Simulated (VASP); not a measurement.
Output of a VASP run:

**OSZICAR**
```
       N       E                     dE             d eps       ncg     rms          rms(c)
DAV:   1     0.237096262353E+02    0.23710E+02   -0.32906E+03   328   0.666E+02
DAV:   2    -0.415031130699E+01   -0.27860E+02   -0.27198E+02   424   0.102E+02
DAV:   3    -0.499139684205E+01   -0.84109E+00   -0.84108E+00   368   0.232E+01
DAV:   4    -0.499425345420E+01   -0.28566E-02   -0.28566E-02   496   0.160E+00
DAV:   5    -0.499425473362E+01   -0.12794E-05   -0.12798E-05   392   0.324E-02    0.360E+00
DAV:   6    -0.473337205945E+01    0.26088E+00   -0.94107E-01   336   0.454E+00    0.222E+00
DAV:   7    -0.471264575915E+01    0.20726E-01   -0.10861E-01   432   0.178E+00    0.105E+00
DAV:   8    -0.471282034176E+01   -0.17458E-03   -0.64055E-03   400   0.622E-01    0.182E-01
DAV:   9    -0.471275451151E+01    0.65830E-04   -0.75937E-04   352   0.134E-01    0.498E-02
DAV:  10    -0.471281546710E+01   -0.60956E-04   -0.10437E-04   368   0.924E-02    0.296E-02
DAV:  11    -0.471281427754E+01    0.11896E-05   -0.91251E-06   456   0.184E-02    0.819E-03
DAV:  12    -0.471281439788E+01   -0.12033E-06   -0.12677E-06   200   0.600E-03
   1 F= -.47128144E+01 E0= -.47114852E+01  d E =-.265844E-02
```

### OUTCAR
```
------------------------ aborting loop because EDIFF is reached ----------------------------------------
  FORCE on cell =-STRESS in cart. coord.  units (eV):
  Direction    XX          YY          ZZ          XY          YZ          ZX
  --------------------------------------------------------------------------------------
  Total        4.5685468      4.5685468      4.5685468      0.0000000      0.0000000     -0.0000000
  in kB      169.5001966    169.5001966    169.5001966      0.0000000      0.0000000     -0.0000000
  external PRESSURE =     169.5001966 kB  Pullay stress =       0.0000000 kB
  volume of cell :       43.18
      direct lattice vectors                 reciprocal lattice vectors
     0.000000000  2.784600000  2.784600000    -0.179559003  0.179559003  0.179559003
     2.784600000  0.000000000  2.784600000     0.179559003 -0.179559003  0.179559003
     2.784600000  2.784600000  0.000000000     0.179559003  0.179559003 -0.179559003
 POSITION                                       TOTAL-FORCE (eV/Angst)
 -----------------------------------------------------------------------------------
      0.00000      0.00000      0.00000         0.000000     -0.000000      0.000000
      2.78460      2.78460      2.78460        -0.000000      0.000000     -0.000000
 -----------------------------------------------------------------------------------
    total drift:                                0.000000      0.000000      0.000000
  FREE ENERGIE OF THE ION-ELECTRON SYSTEM (eV)
  ---------------------------------------------------
  free  energy   TOTEN  =        -4.7128143979 eV

  energy  without entropy=       -4.7101559592  energy(sigma->0) =       -4.71148518
```
(Selected blocks of OUTCAR.)

File POSCAR:
```
MgSe
1
    0.0000000000     2.7846000000     2.7846000000
    2.7846000000     0.0000000000     2.7846000000
    2.7846000000     2.7846000000     0.0000000000
Mg Se
1 1
Direct
  0.0000000000   0.0000000000   0.0000000000
  0.5000000000   0.5000000000   0.5000000000
```

**Question.** Reconstruct the remaining input files.

**Answer.** Several could match; the one computed here: the input of the run itself, PBE GGA, plane waves, VASP's PBE PAW potentials (set 64).

**INCAR**
```
ALGO = Normal
EDIFF = 1E-6
ENCUT = 400
GGA = PE
ISIF = 2
ISMEAR = 0
LASPH = T
LCHARG = F
LMAXMIX = 4
LREAL = F
LWAVE = F
NELECT = 8.5
NELM = 100
PREC = Accurate
SIGMA = 0.05
SYSTEM = MgSe
```

### KPOINTS
```
Automatic mesh
0
Gamma
7 7 7
```

POTCAR, in this order: Mg Se (PBE.64 set). Program: vasp_std.

The cell is charged, with a uniform compensating background.

The compound is MgSe in the rock salt structure. The cell was not relaxed at this level. The run is one of a series of settings (NELECT = 8.5 against the base run), some of them coarse on purpose.
